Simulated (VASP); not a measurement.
# KLaPt2 (R-3m) in VASP: notebook

One crystal, KLaPt2, is run at these levels: PBE; tasks: single point.

Program: VASP 6.6.1. These are calculated values, not measurements. Logs are shortened: lines on timing, memory, paths and dates and some standing lists are left out, and cuts for length are marked.

## 1. The structure

Symmetry: R-3m, No. 166, trigonal system. Conventional cell: a = 3.884 Å, b = 3.884 Å, c = 19.641 Å, α = 90.00°, β = 90.00°, γ = 120.00°. Around K (site symmetry -3m) lie 6 Pt at 2.90 Å. La (site symmetry -3m) has 6 Pt at 2.67 Å as nearest neighbours. Pt (site symmetry 3m) has 3 La at 2.67 Å and 3 K at 2.90 Å as nearest neighbours.

The cell was built by a generator and needn't be a form met in nature.

## 2. Single point, PBE

File INCAR:

```
PREC = Accurate
ENCUT = 520
EDIFF = 1E-6
ISMEAR = -1
SIGMA = 0.1
LREAL = F
LASPH = T
NELM = 100
ALGO = Normal
ISIF = 2
LWAVE = F
LCHARG = F
GGA = PE
NBANDS = 28
```

File KPOINTS:

```
Automatic mesh
0
Gamma
  6 6 6
```

File POSCAR:

```
KLaPt2
1.0
    3.8840870000      0.0000000000      0.0000000000
   -1.9420430000      3.3637240000      0.0000000000
   -1.9420430000      1.1212410000      6.5469640000
K La Pt
1 1 2
Direct
    0.0000000000      0.0000000000      0.0000000000
    0.5000000000      0.5000000000      0.5000000000
    0.2400000000      0.7600000000      0.7200000000
    0.7600000000      0.2400000000      0.2800000000
```

Potentials or basis: VASP PAW PBE potentials, release 64 (K_sv, La, Pt).

The run is started by

```
$ cat potpaw_PBE.64/K_sv/POTCAR potpaw_PBE.64/La/POTCAR potpaw_PBE.64/Pt/POTCAR > POTCAR
$ mpirun -np 1 vasp_std > vasp.out
```

OUTCAR:

```text
PREC = Accurate
   ENCUT = 520
   EDIFF = 1E-6
   ISMEAR = -1
   LREAL = F
   LASPH = T
   NELM = 100
   ISIF = 2
   GGA = PE

 ion  position               nearest neighbor table
   1  0.000  0.000  0.000-   3 2.90   4 2.90   4 2.90   3 2.90   4 2.90   3 2.90
   2  0.500  0.500  0.500-   3 2.67   4 2.67   3 2.67   4 2.67   3 2.67   4 2.67
   3  0.240  0.760  0.720-   2 2.67   2 2.67   2 2.67   1 2.90   1 2.90   1 2.90
   4  0.760  0.240  0.280-   2 2.67   2 2.67   2 2.67   1 2.90   1 2.90   1 2.90

  LATTYP: Found a trigonal (rhomboedric) cell.
 ALAT       =     6.9203661480
 COS(alpha) =     0.8424962007

  Lattice vectors:

 A1 = (   0.0000000000,  -2.2424830000,   6.5469640000)
 A2 = (   1.9420440000,   1.1212410000,   6.5469640000)
 A3 = (  -1.9420430000,   1.1212410000,   6.5469640000)

Analysis of symmetry for initial positions (statically):
=====================================================================
 Subroutine PRICEL returns:
 Original cell was already a primitive cell.

 Routine SETGRP: Setting up the symmetry group for a
 trigonal (rhombohedral) supercell.

 Subroutine GETGRP returns: Found 12 space group operations
 (whereof 12 operations were pure point group operations)
 out of a pool of 12 trial point group operations.

The static configuration has the point symmetry D_3d.

Analysis of symmetry for dynamics (positions and initial velocities):
=====================================================================
 Subroutine PRICEL returns:
 Original cell was already a primitive cell.

 Routine SETGRP: Setting up the symmetry group for a
 trigonal (rhombohedral) supercell.

 Subroutine GETGRP returns: Found 12 space group operations
 (whereof 12 operations were pure point group operations)
 out of a pool of 12 trial point group operations.

The dynamic configuration has the point symmetry D_3d.

 Subroutine INISYM returns: Found 12 space group operations
 (whereof 12 operations are pure point group operations),
 and found     1 'primitive' translations

----------------------------------------------------------------------------------------

                                     Primitive cell

  volume of cell :      85.5361

  direct lattice vectors                    reciprocal lattice vectors
     3.884087000  0.000000000  0.000000000     0.257460762  0.148644738  0.050914179
    -1.942043000  3.363724000  0.000000000     0.000000000  0.297289552 -0.050914169
    -1.942043000  1.121241000  6.546964000     0.000000000  0.000000000  0.152742554

  length of vectors
     3.884087000  3.884091935  6.920364876     0.301618229  0.301617855  0.152742554

  position of ions in fractional coordinates (direct lattice)
     0.000000000  0.000000000  0.000000000
     0.500000000  0.500000000  0.500000000
     0.240000000  0.760000000  0.720000000
     0.760000000  0.240000000  0.280000000

  ion indices of the primitive-cell ions
   primitive index   ion index
                 1           1
                 2           2
                 3           3
                 4           4

----------------------------------------------------------------------------------------

 KPOINTS: Automatic mesh

Automatic generation of k-mesh.
 Grid dimensions read from file:
 generate k-points for:    6    6    6

 Generating k-lattice:

  Cartesian coordinates                     Fractional coordinates (reciprocal lattice)
     0.042910127  0.024774123  0.008485697     0.166666667  0.000000000  0.000000000
     0.000000000  0.049548259 -0.008485695     0.000000000  0.166666667  0.000000000
     0.000000000  0.000000000  0.025457092     0.000000000  0.000000000  0.166666667

  Length of vectors
     0.050269705  0.050269642  0.025457092

  Shift w.r.t. Gamma in fractional coordinates (k-lattice)
     0.000000000  0.000000000  0.000000000

 Subroutine IBZKPT returns following result:
 ===========================================

 Found     32 irreducible k-points:

 Following reciprocal coordinates:
            Coordinates               Weight
  0.000000  0.000000  0.000000      1.000000
  0.166667  0.000000  0.000000      6.000000
  0.333333  0.000000  0.000000      6.000000
  0.500000  0.000000  0.000000      3.000000
  0.166667  0.166667  0.000000      6.000000
  0.333333  0.166667  0.000000     12.000000
[... 16 lines left out ...]
  0.500000  0.500000  0.166667      6.000000
  0.166667 -0.333333  0.166667     12.000000
 [... further k-points ...]
   k-points           NKPTS =     32   k-points in BZ     NKDIM =     32   number of bands    NBANDS=     28
   number of dos      NEDOS =    301   number of ions     NIONS =      4
   total plane-waves  NPLWV =  48600
   dimension x,y,z NGX =    30 NGY =   30 NGZ =   54
   dimension x,y,z NGXF=    60 NGYF=   60 NGZF=  108
   ions per type =               1   1   2
   NGX,Y,Z   is equivalent  to a cutoff of  12.84, 12.84, 12.97 a.u.
   NGXF,Y,Z  is equivalent  to a cutoff of  25.68, 25.68, 25.94 a.u.
 SYSTEM =  unknown system
   PREC   = accura    normal or accurate (medium, high low for compatibility)
   ISTART =      0    job   : 0-new  1-cont  2-samecut
   ICHARG =      2    charge: 1-file 2-atom 10-const
   ISPIN  =      1    spin polarized calculation?
   LNONCOLLINEAR =      F non collinear calculations
   LSORBIT =      F    spin-orbit coupling
   LASPH  =      T    aspherical Exc in radial PAW
   ENCUT  =  520.0 eV  38.22 Ry    6.18 a.u.   7.22  7.22 12.87*2*pi/ulx,y,z
   NELM   =    100;   NELMIN=  2; NELMDL= -5     # of ELM steps
   EDIFF  = 0.1E-05   stopping-criterion for ELM
   LREAL  =      F    real-space projection
   EDIFFG = 0.1E-04   stopping-criterion for IOM
   NSW    =      0    number of steps for IOM
   IBRION =     -1    ionic relax: 0-MD 1-quasi-New 2-CG
   NFREE  =      0    steps in history (QN), initial steepest desc. (CG)
   ISIF   =      2    stress and relaxation
   ISYM   =      2    0-nonsym 1-usesym 2-fastsym
   POTIM  = 0.5000    time-step for ionic-motion
   TEBEG  =    0.0;   TEEND  =   0.0 temperature during run
   PSTRESS=    0.0 pullay stress
   NELECT =      40.0000    total number of electrons
   NUPDOWN=      -1.0000    fix difference up-down
   EMIN   =  10.00;   EMAX   =-10.00  energy-range for DOS
   EFERMI =   0.00;   METHOD = LEGACY
   ISMEAR =    -1;   SIGMA  =   0.10  broadening in eV -4-tet -1-fermi 0-gaus
   EFERMI_NEDOS =   21; number of points for ismear=-14 and -15
   IALGO  =     38    algorithm
   IMIX   =      4    mixing-type and parameters
     AMIX     =   0.40;   BMIX     =  1.00
     AMIX_MAG =   1.60;   BMIX_MAG =  1.00
  volume/ion in A,a.u.               =      21.38       144.31
  Fermi-wavevector in a.u.,A,eV,Ry     =   1.270706  2.401286 21.969242  1.614694
  Thomas-Fermi vector in A             =   2.403679
   LORBIT       =      0    0 simple, 1 ext, 2 COOP (PROOUT), +10 PAW based schemes
   GGA     = PE    functional components
   LHFCALC =     F    Hartree Fock is set to
   AEXX    =    0.0000 exact exchange contribution
   IVDW    =     0    specifies the selected vdW correction
   LEPSILON=     F    determine dielectric tensor
   LRPA    =     F    only Hartree local field effects (RPA)
 non-spin polarized calculation
  energy-cutoff  :      520.00
  volume of cell :       85.54
 maximum number of plane-waves:      2317
 NGX is ok and might be reduce to    30
   NGX = 15   NGY = 15   NGZ = 25

 number of electron      40.0000003 magnetization

 Free energy of the ion-electron system (eV)
  ---------------------------------------------------
  ext. energy  EPLUGINS =         0.00000000
  ---------------------------------------------------
  free energy    TOTEN  =       -17.79435993 eV

  energy without entropy =      -17.78608541  energy(sigma->0) =      -17.79022267

 E-fermi :   7.3114     XC(G=0): -10.9243

 val. band max:        7.0375973824   @ k =   0.5000   0.5000   0.1667
 cond. band min:       7.3288884511   @ k =   0.0000   0.0000   0.0000
 fundamental gap:      0.2912910687
 Fermi energy:         7.3113975208

 k-point     1 :       0.0000    0.0000    0.0000
  band No.  band energies     occupation
      1     -23.8056      2.00000
      2     -22.1167      2.00000
      3      -8.2834      2.00000
      4      -7.7344      2.00000
      5      -7.7344      2.00000
      6      -5.8026      2.00000
[... 20 lines left out ...]
     27      11.4159      0.00000
     28      11.7925      0.00000

 k-point     2 :       0.1667    0.0000    0.0000
  band No.  band energies     occupation
      1     -23.7796      2.00000
      2     -22.1077      2.00000
      3      -8.2067      2.00000
      4      -7.9712      2.00000
      5      -7.7792      2.00000
      6      -5.8223      2.00000
[... 20 lines left out ...]
     27      11.3574      0.00000
     28      11.7463      0.00000

 k-point     3 :       0.3333    0.0000    0.0000
  band No.  band energies     occupation
      1     -23.7273      2.00000
      2     -22.0892      2.00000
      3      -8.4135      2.00000
      4      -8.0593      2.00000
      5      -7.8675      2.00000
      6      -5.9529      2.00000
[... 20 lines left out ...]
     27      11.4499      0.00000
     28      11.6223      0.00000

 k-point     4 :       0.5000    0.0000    0.0000
  band No.  band energies     occupation
      1     -23.7009      2.00000
      2     -22.0797      2.00000
      3      -8.6139      2.00000
      4      -7.9911      2.00000
      5      -7.9110      2.00000
      6      -6.0604      2.00000
[... 578 lines left out ...]
     27      11.6014      0.00000
     28      11.7427      0.00000

 k-point    23 :       0.5000    0.5000    0.1667
  band No.  band energies     occupation
      1     -23.7009      2.00000
      2     -22.0797      2.00000
      3      -8.6263      2.00000
      4      -8.0007      2.00000
      5      -7.9109      2.00000
      6      -6.0307      2.00000
[... 20 lines left out ...]
     27      11.5630      0.00000
     28      11.5951      0.00000

 k-point    24 :       0.1667   -0.3333    0.1667
  band No.  band energies     occupation
      1     -23.7402      2.00000
      2     -22.0942      2.00000
      3      -8.2724      2.00000
      4      -8.0931      2.00000
      5      -7.8925      2.00000
      6      -5.8658      2.00000
[... 20 lines left out ...]
     27      11.4688      0.00000
     28      11.7692      0.00000

 [... further k-points ...]

------------------------ aborting loop because EDIFF is reached ----------------------------------------

  FORCE on cell =-STRESS in cart. coord.  units (eV):
  Direction    XX          YY          ZZ          XY          YZ          ZX
  --------------------------------------------------------------------------------------
  -------------------------------------------------------------------------------------
  Total       15.5891611     15.5892166     16.3294150      0.0000023     -0.0000008      0.0000008
  in kB      292.0008212    292.0018608    305.8665268      0.0000434     -0.0000156      0.0000156
  external PRESSURE =     296.6230696 kB  Pullay stress =       0.0000000 kB

 VOLUME and BASIS-vectors are now :
 -----------------------------------------------------------------------------
  energy-cutoff  :      520.00
  volume of cell :       85.54
      direct lattice vectors                 reciprocal lattice vectors
     3.884087000  0.000000000  0.000000000     0.257460762  0.148644738  0.050914179
    -1.942043000  3.363724000  0.000000000     0.000000000  0.297289552 -0.050914169
    -1.942043000  1.121241000  6.546964000     0.000000000  0.000000000  0.152742554

 POSITION                                       TOTAL-FORCE (eV/Angst)
 -----------------------------------------------------------------------------------
      0.00000      0.00000      0.00000        -0.000000     -0.000000      0.000000
      0.00000      2.24248      3.27348        -0.000000     -0.000000      0.000000
     -1.94204      3.36372      4.71381         0.000000     -0.000000      1.511141
      1.94204      1.12124      1.83315        -0.000000      0.000000     -1.511141
 -----------------------------------------------------------------------------------
    total drift:                               -0.000000     -0.000000      0.000000

  FREE ENERGIE OF THE ION-ELECTRON SYSTEM (eV)
  ---------------------------------------------------
  free  energy   TOTEN  =       -17.7943599343 eV

  energy  without entropy=      -17.7860854091  energy(sigma->0) =      -17.79022267
```

Run time: 94 s. Hardware: 1 thread of Intel Xeon Platinum 8488C (Sapphire Rapids), shared host; peak memory 0.27 GiB.

Results:

- Free energy: -17.7944 eV
- Pressure: 29.7 GPa
- Largest force: 1.511 eV/Å
- Band gap on the k mesh: 0.29 eV, indirect (least direct gap 0.50 eV)

Forces in eV/Å, atoms in the order of the input:
```
K    0.000  0.000  0.000
La   0.000  0.000  0.000
Pt   0.000  0.000  1.511
Pt   0.000  0.000 -1.511
```

Caveat: the pressure on the cell as given is tens of GPa; spin-orbit coupling is left out, which moves the levels of the heavy elements; forces of over 1 eV/Å show positions far from the minimum, so gaps and moduli don't describe the material at rest.

## 3. Single point, PBE

File INCAR:

```
  ALGO = Normal
  EDIFF = 1E-6
  ENCUT = 520
  GGA = PE
  ISIF = 2
  ISMEAR = -5
  LASPH = True
  LCHARG = False
  LREAL = False
  LWAVE = False
  NBANDS = 28
  NELM = 80
  PREC = Accurate
  SIGMA = 0.1
```

File KPOINTS:

```
k-points
0
Gamma
  5 5 5
```

POSCAR is that of step 2.

Potentials or basis: VASP PAW PBE potentials, release 64 (K_sv, La, Pt).

The run is started by

```
$ cat potpaw_PBE.64/K_sv/POTCAR potpaw_PBE.64/La/POTCAR potpaw_PBE.64/Pt/POTCAR > POTCAR
$ mpirun -np 1 vasp_std > vasp.out
```

Wall time 53 s (1 thread of Intel Xeon Platinum 8488C (Sapphire Rapids), shared host); peak memory 0.25 GiB.

It converged, with:

```yaml
Free_energy: -17.8131 eV
Pressure: 29.8 GPa
Largest_force: 1.473 eV/Å
Band_gap_on_the_k_mesh: 0.38 eV, indirect (least direct gap 0.50 eV)
```

Forces on the atoms (eV/Å):
```
K    0.000  0.000  0.000
La   0.000  0.000  0.000
Pt   0.000  0.000  1.473
Pt   0.000  0.000 -1.473
```

Stress tensor (GPa, compression positive):
```
29.29  0.00  0.00
 0.00 29.29  0.00
 0.00  0.00 30.93
```

Levels at points of the mesh, in eV from the valence-band top:
```
           k point  band 18  band 19  band 20  band 21  band 22  band 23
(0.00, 0.00, 0.00)    -1.17    -1.17    -0.12     0.38     3.42     3.42
```

Caveat: the pressure on the cell as given is tens of GPa; spin-orbit coupling is left out, which moves the levels of the heavy elements; an odd mesh through Γ misses points on the zone boundary, where band edges often lie; forces of over 1 eV/Å show positions far from the minimum, so gaps and moduli don't describe the material at rest.

## 4. Single point, PBE

File INCAR:

```
SYSTEM = KLaPt2
ALGO = Normal
EDIFF = 1E-6
ENCUT = 520
GGA = PE
ISIF = 2
ISMEAR = -1
LASPH = .TRUE.
LCHARG = .FALSE.
LREAL = .FALSE.
LWAVE = .FALSE.
NBANDS = 28
NELM = 60
PREC = Accurate
SIGMA = 0.1
```

File KPOINTS:

```
k-points
0
G
  5 5 5
  0 0 0
```

POSCAR is that of step 3.

The run is started by

```
$ cat potpaw_PBE.64/K_sv/POTCAR potpaw_PBE.64/La/POTCAR potpaw_PBE.64/Pt/POTCAR > POTCAR
$ mpirun -np 1 vasp_std > vasp.out
```

It took 59 s on 1 thread of Intel Xeon Platinum 8488C (Sapphire Rapids), shared host; peak memory 0.24 GiB.

It converged, with:

```yaml
Free_energy: -17.8155 eV
Pressure: 29.9 GPa
Largest_force: 1.473 eV/Å
Band_gap_on_the_k_mesh: 0.38 eV, indirect (least direct gap 0.50 eV)
```

Forces on the atoms (eV/Å):
```
K    0.000  0.000  0.000
La   0.000  0.000  0.000
Pt   0.000  0.000  1.473
Pt   0.000  0.000 -1.473
```

Stress tensor (GPa, compression positive):
```
29.26  0.00  0.00
 0.00 29.26  0.00
 0.00  0.00 31.07
```

Levels at points of the mesh, in eV from the valence-band top:
```
           k point  band 16  band 17  band 18  band 19  band 20  band 21  band 22  band 23  band 24  band 25
(0.00, 0.00, 0.00)    -1.99    -1.99    -1.17    -1.17    -0.12     0.38     3.42     3.42     4.08     4.26
```

Caveat: the pressure on the cell as given is tens of GPa; spin-orbit coupling is left out, which moves the levels of the heavy elements; an odd mesh through Γ misses points on the zone boundary, where band edges often lie; forces of over 1 eV/Å show positions far from the minimum, so gaps and moduli don't describe the material at rest.

## 5. Summary

```csv
k mesh,smearing,gap on the mesh (eV),pressure (GPa),largest force (eV/Å)
6 × 6 × 6,fermi-dirac 0.1 eV,0.29,29.7,1.51
5 × 5 × 5,tetrahedron,0.38,29.8,1.47
5 × 5 × 5,fermi-dirac 0.1 eV,0.38,29.9,1.47
```

Alike in all rows: task single point; level PBE; potentials or basis VASP PAW PBE potentials, release 64 (K_sv, La, Pt); no spin polarisation; cell as given; cutoff (eV) 520.

On the cell as given the gap runs from 0.29 eV (PBE) to 0.38 eV (PBE); the meshes differ, which moves gaps too.

Caveats: the pressure on the cell as given is tens of GPa; spin-orbit coupling is left out, which moves the levels of the heavy elements; forces of over 1 eV/Å show positions far from the minimum, so gaps and moduli don't describe the material at rest; an odd mesh through Γ misses points on the zone boundary, where band edges often lie (some runs).

Total energies depend on the potentials used, so only differences within one code and one set of settings carry meaning.
